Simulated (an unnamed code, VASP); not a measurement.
## ZnAu (Au-Zn stack, (100) layers): VASP beside the unnamed code

One calculation is typed for both programs; each brings its own data sets. How far apart do they land? The cell is taken from a series of runs on this material, whose earlier steps may have relaxed, scaled, displaced or heated it; both programs get it as it stands.

Main program and level: unnamed code; plane waves, with VASP 6.6.1 beside it; PBEsol.

**1. The structure**

The cell holds 2 atoms: 1 Au and 1 Zn. Its edges and angles: a = 2.696 Å, b = 2.696 Å, c = 27.726 Å, α = 90.0°, β = 90.0°, γ = 90.0°. It derives from ZnAu. Vacuum lies along c.

As a file:

```cif
data_structure
_symmetry_space_group_name_H-M 'P 1'
_symmetry_Int_Tables_number 1
_cell_length_a 2.6964
_cell_length_b 2.6964
_cell_length_c 27.7258
_cell_angle_alpha 90.000
_cell_angle_beta 90.000
_cell_angle_gamma 90.000
_cell_volume 201.58
loop_
_atom_site_label
_atom_site_type_symbol
_atom_site_fract_x
_atom_site_fract_y
_atom_site_fract_z
_atom_site_occupancy
Au1 Au 0.00000 0.00000 0.19791 1
Zn2 Zn 0.50000 0.50000 0.26963 1
```

**2. VASP: zone-centre phonons, PBEsol**

Second derivatives magnify differences that forces hide, and they need a tight electronic threshold.

Lines of VASP's logs that name or quote its potential files are left out.

Contents of INCAR:

```
SYSTEM = ZnAu
PREC = Accurate
ENCUT = 500
EDIFF = 1E-08
NELM = 120
ISMEAR = 1
SIGMA = 0.2
LREAL = .FALSE.
ALGO = Normal
GGA = PS
NBANDS = 17
LASPH = .TRUE.
LORBIT = 11
LWAVE = .FALSE.
LCHARG = .FALSE.
ISIF = 2
IBRION = 8
GGA_COMPAT = .FALSE.
NELMDL = -8
KPAR = 2
```

Contents of POSCAR:

```
ZnAu
1.0
    2.6963707319      0.0000000000      0.0000000000
    0.0000000000      2.6963707319      0.0000000000
    0.0000000000      0.0000000000     27.7257976725
Au Zn
1 1
Direct
    0.0000000000      0.0000000000      0.1979064310
    0.5000000000      0.5000000000      0.2696328677
```

Contents of KPOINTS:

```
Automatic mesh
0
Gamma
6 6 1
0 0 0
```

PAW data sets: Au and Zn (PBE family, release 64).

On the command line:

```bash
$ mpirun -np 2 vasp_std
```

Numbers of over 12 decimals in the logs are rounded to 6 here.

The program printed:

```text
[banner, memory and clock lines left out]
running    2 mpi-ranks, on    1 nodes
 distrk:  each k-point on    1 cores,    2 groups
 distr:  one band on    1 cores,    1 groups

 POSCAR found type information on POSCAR AuZn
 POSCAR found :  2 types and       2 ions
|                                                                             |
|               ----> ADVICE to this user running VASP <----                  |
|                                                                             |
|     You enforced a specific xc type in the INCAR file but a different       |
|     [... a line on the potential file left out ...]
|     I HOPE YOU KNOW WHAT YOU ARE DOING!                                     |
|                                                                             |

 LDA part: xc-table for (Slater+PW92), standard interpolation
 POSCAR, INCAR and KPOINTS ok, starting setup
 FFT: planning ... GRIDC
 FFT: planning ... GRID_SOFT
 FFT: planning ... GRID
 WAVECAR not read
 entering main loop
       N       E                     dE             d eps       ncg     rms          rms(c)
DAV:   1     0.130101275721E+03    0.13010E+03   -0.87709E+03   340   0.102E+03
DAV:   2     0.101401752006E+01   -0.12909E+03   -0.12550E+03   442   0.223E+02
DAV:   3    -0.522480115066E+01   -0.62388E+01   -0.62223E+01   384   0.635E+01
DAV:   4    -0.528165329100E+01   -0.56852E-01   -0.56845E-01   441   0.597E+00
DAV:   5    -0.528275990033E+01   -0.11066E-02   -0.11066E-02   410   0.678E-01
DAV:   6    -0.528280509013E+01   -0.45190E-04   -0.45189E-04   491   0.121E-01
DAV:   7    -0.528280589564E+01   -0.80551E-06   -0.80566E-06   450   0.121E-02
DAV:   8    -0.528280593482E+01   -0.39176E-07   -0.39112E-07   426   0.204E-03    0.808E+00
DAV:   9    -0.483812841683E+01    0.44468E+00   -0.20535E+00   397   0.143E+01    0.555E+00
DAV:  10    -0.480183707896E+01    0.36291E-01   -0.31484E-01   437   0.641E+00    0.248E+00
DAV:  11    -0.479566619497E+01    0.61709E-02   -0.12166E-01   394   0.475E+00    0.547E-01
DAV:  12    -0.479307553020E+01    0.25907E-02   -0.14883E-02   471   0.228E+00    0.157E-01
DAV:  13    -0.479301824701E+01    0.57283E-04   -0.25964E-03   403   0.404E-01    0.270E-02
DAV:  14    -0.479306275955E+01   -0.44513E-04   -0.17827E-04   376   0.209E-01    0.266E-02
[...]
DAV:  21    -0.479319901915E+01   -0.14690E-05   -0.96872E-08   375   0.121E-03    0.345E-04
DAV:  22    -0.479319967209E+01   -0.65294E-06   -0.29003E-08   311   0.759E-04    0.117E-04
DAV:  23    -0.479319996660E+01   -0.29451E-06   -0.66126E-09   319   0.548E-04    0.785E-05
DAV:  24    -0.479320005788E+01   -0.91280E-07   -0.13708E-09   279   0.233E-04    0.539E-05
DAV:  25    -0.479320013281E+01   -0.74929E-07   -0.14312E-09   287   0.289E-04    0.205E-05
DAV:  26    -0.479320014743E+01   -0.14619E-07   -0.10370E-10   314   0.701E-05    0.185E-05
DAV:  27    -0.479320016318E+01   -0.15751E-07   -0.15379E-10   295   0.102E-04    0.771E-06
DAV:  28    -0.479320016615E+01   -0.29718E-08    0.75716E-13   305   0.378E-05
   1 F= -.47932002E+01 E0= -.47947655E+01  d E =0.469615E-02
 Linear response reoptimize wavefunctions to high precision
DAV:   1    -0.479320016972E+01   -0.35657E-08   -0.12022E-12   295   0.325E-05
DAV:   2    -0.479320016966E+01    0.63665E-10    0.20047E-11   296   0.934E-06
 Linear response DOF=           4
 Linear response progress:
  Degree of freedom:   1/  4
       N       E                     dE             d eps       ncg     rms          rms(c)
RMM:   1    -0.269235909604E+00   -0.26924E+00   -0.24039E-01   979   0.325E+00
RMM:   2    -0.268736137115E+00    0.49977E-03   -0.72721E-03   838   0.654E-01    0.105E-01
RMM:   3    -0.268111488915E+00    0.62465E-03   -0.47784E-04   846   0.169E-01    0.577E-02
RMM:   4    -0.267698205726E+00    0.41328E-03   -0.61026E-04   877   0.131E-01    0.161E-02
RMM:   5    -0.267692580084E+00    0.56256E-05   -0.17459E-05   849   0.309E-02    0.105E-02
RMM:   6    -0.267595039321E+00    0.97541E-04   -0.45461E-06   887   0.132E-02    0.158E-03
RMM:   7    -0.267578980735E+00    0.16059E-04   -0.35857E-07   947   0.353E-03    0.403E-04
RMM:   8    -0.267579409911E+00   -0.42918E-06   -0.10418E-07   933   0.117E-03    0.144E-04
RMM:   9    -0.267579749455E+00   -0.33954E-06   -0.80069E-08   912   0.648E-04    0.278E-05
RMM:  10    -0.267579646714E+00    0.10274E-06   -0.75110E-08   989   0.394E-04    0.253E-05
RMM:  11    -0.267579367131E+00    0.27958E-06   -0.73626E-08   969   0.328E-04    0.836E-06
RMM:  12    -0.267579373930E+00   -0.67995E-08   -0.73227E-08   983   0.289E-04    0.445E-06
 first order change of Fermi-energy  -0.30767E-03
 force on displaced ion       1 direction 1 :  -0.903   0.000  -0.002
 Linear response progress:
  Degree of freedom:   2/  4
       N       E                     dE             d eps       ncg     rms          rms(c)
RMM:   1    -0.355663332703E+00   -0.35566E+00   -0.26819E-01   626   0.346E+00
RMM:   2    -0.353716321714E+00    0.19470E-02   -0.13231E-02   529   0.869E-01    0.161E-01
RMM:   3    -0.353524313183E+00    0.19201E-03   -0.10134E-03   564   0.235E-01    0.106E-01
RMM:   4    -0.353653640300E+00   -0.12933E-03   -0.37373E-04   546   0.131E-01    0.497E-02
RMM:   5    -0.353830655357E+00   -0.17702E-03   -0.57256E-05   595   0.578E-02    0.148E-02
RMM:   6    -0.353758417667E+00    0.72238E-04   -0.11124E-05   557   0.277E-02    0.548E-03
RMM:   7    -0.353714530413E+00    0.43887E-04   -0.12516E-06   591   0.906E-03    0.173E-03
RMM:   8    -0.353683296861E+00    0.31234E-04   -0.35519E-07   573   0.354E-03    0.503E-04
RMM:   9    -0.353687067693E+00   -0.37708E-05   -0.17883E-07   595   0.170E-03    0.308E-04
RMM:  10    -0.353681735854E+00    0.53318E-05   -0.14157E-07   558   0.115E-03    0.212E-04
RMM:  11    -0.353684735767E+00   -0.29999E-05   -0.14734E-07   595   0.759E-04    0.971E-05
RMM:  12    -0.353687456325E+00   -0.27206E-05   -0.12541E-07   582   0.643E-04    0.579E-05
RMM:  13    -0.353687788078E+00   -0.33175E-06   -0.11703E-07   623   0.434E-04    0.425E-05
RMM:  14    -0.353687541868E+00    0.24621E-06   -0.18587E-07   637   0.441E-04    0.161E-05
RMM:  15    -0.353687704373E+00   -0.16251E-06   -0.11320E-07   636   0.395E-04    0.741E-06
RMM:  16    -0.353687679088E+00    0.25286E-07   -0.79093E-08   615   0.362E-04    0.488E-06
RMM:  17    -0.353687795319E+00   -0.11623E-06   -0.76043E-08   650   0.358E-04    0.338E-06
RMM:  18    -0.353687759010E+00    0.36309E-07   -0.96485E-08   627   0.341E-04    0.128E-06
RMM:  19    -0.353687760390E+00   -0.13795E-08   -0.95837E-08   618   0.336E-04    0.940E-07
 first order change of Fermi-energy   0.76197E+00
 force on displaced ion       1 direction 3 :  -0.000  -0.000  -3.526
 Linear response progress:
  Degree of freedom:   3/  4
       N       E                     dE             d eps       ncg     rms          rms(c)
RMM:   1    -0.203358573829E+00   -0.20336E+00   -0.13812E-02   851   0.174E+00
RMM:   2    -0.203582204120E+00   -0.22363E-03   -0.49626E-04   776   0.201E-01    0.424E-02
RMM:   3    -0.203256280991E+00    0.32592E-03   -0.25487E-05   855   0.355E-02    0.247E-02
RMM:   4    -0.202860579097E+00    0.39570E-03   -0.21046E-05   898   0.300E-02    0.251E-03
RMM:   5    -0.202863271937E+00   -0.26928E-05   -0.44872E-07   923   0.414E-03    0.135E-03
RMM:   6    -0.202865846316E+00   -0.25744E-05   -0.16888E-07   944   0.232E-03    0.168E-04
RMM:   7    -0.202865114292E+00    0.73202E-06   -0.64394E-08   955   0.655E-04    0.108E-04
RMM:   8    -0.202864589901E+00    0.52439E-06   -0.62057E-08   951   0.484E-04    0.275E-05
RMM:   9    -0.202864430773E+00    0.15913E-06   -0.64162E-08   928   0.363E-04    0.139E-05
RMM:  10    -0.202864365395E+00    0.65378E-07   -0.64508E-08  1001   0.333E-04    0.660E-06
RMM:  11    -0.202864348818E+00    0.16577E-07   -0.64616E-08   967   0.318E-04    0.184E-06
RMM:  12    -0.202864346089E+00    0.27291E-08   -0.64652E-08   909   0.313E-04    0.760E-07
 first order change of Fermi-energy  -0.16796E-04
 force on displaced ion       2 direction 1 :  -0.955   0.000   0.002
 Linear response progress:
  Degree of freedom:   4/  4
       N       E                     dE             d eps       ncg     rms          rms(c)
RMM:   1    -0.230907121807E+00   -0.23091E+00   -0.13703E-02   517   0.195E+00
RMM:   2    -0.230795781636E+00    0.11134E-03   -0.10879E-03   520   0.266E-01    0.118E-01
RMM:   3    -0.230584171140E+00    0.21161E-03   -0.16176E-04   593   0.773E-02    0.856E-02
RMM:   4    -0.230488162575E+00    0.96009E-04   -0.47005E-05   558   0.557E-02    0.348E-02
RMM:   5    -0.230426606726E+00    0.61556E-04   -0.11839E-05   556   0.329E-02    0.310E-03
RMM:   6    -0.230442252443E+00   -0.15646E-04   -0.11392E-06   629   0.677E-03    0.157E-03
RMM:   7    -0.230450751922E+00   -0.84995E-05   -0.37256E-07   594   0.250E-03    0.867E-04
RMM:   8    -0.230452684517E+00   -0.19326E-05   -0.36140E-07   576   0.169E-03    0.303E-04
RMM:   9    -0.230453762005E+00   -0.10775E-05   -0.35388E-07   607   0.128E-03    0.197E-04
RMM:  10    -0.230456750700E+00   -0.29887E-05   -0.45751E-07   608   0.140E-03    0.167E-04
RMM:  11    -0.230457501789E+00   -0.75109E-06   -0.35682E-07   630   0.934E-04    0.668E-05
RMM:  12    -0.230458334236E+00   -0.83245E-06   -0.36723E-07   644   0.918E-04    0.393E-05
RMM:  13    -0.230458381819E+00   -0.47583E-07   -0.34382E-07   619   0.769E-04    0.311E-05
RMM:  14    -0.230458386221E+00   -0.44026E-08   -0.34383E-07   623   0.769E-04    0.118E-05
RMM:  15    -0.230458347672E+00    0.38549E-07   -0.32239E-07   633   0.719E-04    0.773E-06
RMM:  16    -0.230458399947E+00   -0.52275E-07   -0.33729E-07   664   0.712E-04    0.296E-06
RMM:  17    -0.230458421641E+00   -0.21694E-07   -0.32429E-07   626   0.685E-04    0.209E-06
RMM:  18    -0.230458414889E+00    0.67514E-08   -0.33460E-07   637   0.683E-04    0.901E-07
RMM:  19    -0.230458413576E+00    0.13135E-08   -0.32834E-07   605   0.675E-04    0.476E-07
RMM:  20    -0.230458415004E+00   -0.14286E-08   -0.33899E-07   606   0.675E-04    0.140E-07
RMM:  21    -0.230458415275E+00   -0.27054E-09   -0.33883E-07   530   0.674E-04    0.822E-08
 first order change of Fermi-energy  -0.76472E+00
 force on displaced ion       2 direction 3 :   0.000   0.000  -3.498
 Linear response finished
```

Hardware: 2 MPI ranks of Intel Xeon 6975P-C (Granite Rapids), shared host.

Parts of OUTCAR (step 2):

```text
ion  position               nearest neighbor table
   1  0.000  0.000  0.198-   2 2.76   2 2.76   2 2.76   2 2.76
   2  0.500  0.500  0.270-   1 2.76   1 2.76   1 2.76   1 2.76

  LATTYP: Found a simple tetragonal cell.
 ALAT       =     2.6963707319
 C/A-ratio  =    10.2826355977

 Subroutine GETGRP returns: Found  8 space group operations
 (whereof  8 operations were pure point group operations)

The static configuration has the point symmetry C_4v.

 Found     10 irreducible k-points:

   k-points           NKPTS =     10   k-points in BZ     NKDIM =     10   number of bands    NBANDS=     17

   dimension x,y,z NGX =    20 NGY =   20 NGZ =  210
   dimension x,y,z NGXF=    40 NGYF=   40 NGZF=  420

   ENCUT  =  500.0 eV  36.75 Ry    6.06 a.u.   4.92  4.92 50.55*2*pi/ulx,y,z

   NELECT =      23.0000    total number of electrons

 k-points in reciprocal lattice and weights: Automatic mesh
   0.00000000  0.00000000  0.00000000       0.028
   0.16666667  0.00000000  0.00000000       0.111
   0.33333333  0.00000000  0.00000000       0.111
   0.50000000  0.00000000  0.00000000       0.056
   0.16666667  0.16666667  0.00000000       0.111
   0.33333333  0.16666667  0.00000000       0.222
   0.50000000  0.16666667  0.00000000       0.111
   0.33333333  0.33333333  0.00000000       0.111
   0.50000000  0.33333333  0.00000000       0.111
   0.50000000  0.50000000  0.00000000       0.028

 average (electrostatic) potential at core
       1 -76.6245       2 -42.3912

  Total       -0.3127809     -0.3127809      0.4378944      0.0000000      0.0000000      0.0000000
  in kB       -2.4860370     -2.4860370      3.4804607      0.0000000      0.0000000      0.0000000
  external PRESSURE =      -0.4972044 kB  Pullay stress =       0.0000000 kB

  energy-cutoff  :      500.00
  volume of cell :      201.58
      direct lattice vectors                 reciprocal lattice vectors
     2.696370732  0.000000000  0.000000000     0.370868882  0.000000000  0.000000000
     0.000000000  2.696370732  0.000000000     0.000000000  0.370868882  0.000000000
     0.000000000  0.000000000 27.725797673     0.000000000  0.000000000  0.036067493

 POSITION                                       TOTAL-FORCE (eV/Angst)
 -----------------------------------------------------------------------------------
      0.00000      0.00000      5.48711        -0.000000      0.000000     -0.226567
      1.34819      1.34819      7.47579         0.000000     -0.000000      0.226567
 -----------------------------------------------------------------------------------
    total drift:                               -0.000000      0.000000     -0.001846

 Eigenvectors and eigenvalues of the dynamical matrix
 ----------------------------------------------------

   1 f  =    4.177354 THz    26.247090 2PiTHz  139.341536 cm-1    17.276141 meV
             X         Y         Z           dx          dy          dz
      0.000000  0.000000  5.487114    -0.000000   -0.000000   -0.500742
      1.348185  1.348185  7.475786     0.000000    0.000000    0.865596

   2 f  =    2.165571 THz    13.606682 2PiTHz   72.235662 cm-1     8.956077 meV
             X         Y         Z           dx          dy          dz
      0.000000  0.000000  5.487114     0.488915   -0.000000    0.000000
      1.348185  1.348185  7.475786    -0.872332    0.000000    0.000000

   3 f  =    2.165571 THz    13.606682 2PiTHz   72.235662 cm-1     8.956077 meV
             X         Y         Z           dx          dy          dz
      0.000000  0.000000  5.487114    -0.000000   -0.488915   -0.000000
      1.348185  1.348185  7.475786     0.000000    0.872332   -0.000000

   4 f/i=    0.007242 THz     0.045505 2PiTHz    0.241580 cm-1     0.029952 meV
             X         Y         Z           dx          dy          dz
      0.000000  0.000000  5.487114    -0.000000   -0.000000    0.865596
      1.348185  1.348185  7.475786     0.000000   -0.000000    0.500742

   5 f/i=    0.025722 THz     0.161616 2PiTHz    0.857992 cm-1     0.106377 meV
             X         Y         Z           dx          dy          dz
      0.000000  0.000000  5.487114    -0.150862   -0.859187   -0.000000
      1.348185  1.348185  7.475786    -0.084553   -0.481548   -0.000000

   6 f/i=    0.025722 THz     0.161616 2PiTHz    0.857992 cm-1     0.106377 meV
             X         Y         Z           dx          dy          dz
      0.000000  0.000000  5.487114    -0.859187    0.150862    0.000000
      1.348185  1.348185  7.475786    -0.481548    0.084553    0.000000

 ELASTIC MODULI CONTR FROM IONIC RELAXATION (kBar)
 Direction    XX          YY          ZZ          XY          YZ          ZX
 --------------------------------------------------------------------------------
 XX         -56.5532    -56.5532    -77.0206      0.0000     -0.0000     -0.0000
 YY         -56.5532    -56.5532    -77.0206      0.0000     -0.0000     -0.0000
 ZZ         -77.0206    -77.0206   -104.8955      0.0000     -0.0000     -0.0000
 XY           0.0000      0.0000      0.0000      0.0000      0.0000      0.0000
 YZ          -0.0000     -0.0000     -0.0000      0.0000    -13.7863      0.0000
 ZX          -0.0000     -0.0000     -0.0000      0.0000      0.0000    -21.7239
 --------------------------------------------------------------------------------
```

(Part 1 of 2 ends here.)

[Lines on the potential files, build, host, timing and source positions are cut from VASP's logs without a mark.]

[Logs are printed without paths, hosts, clocks, repeated set-up lines and the standing remarks that a program may print on its own settings, such as how far it seeks lower states.]

[Hosts, paths, dates, database ids (printed as entryN), source tags and the programs' standing remarks are cut or masked in the printed files.]

[VASP runs that did not converge can be left out without a line of their own.]
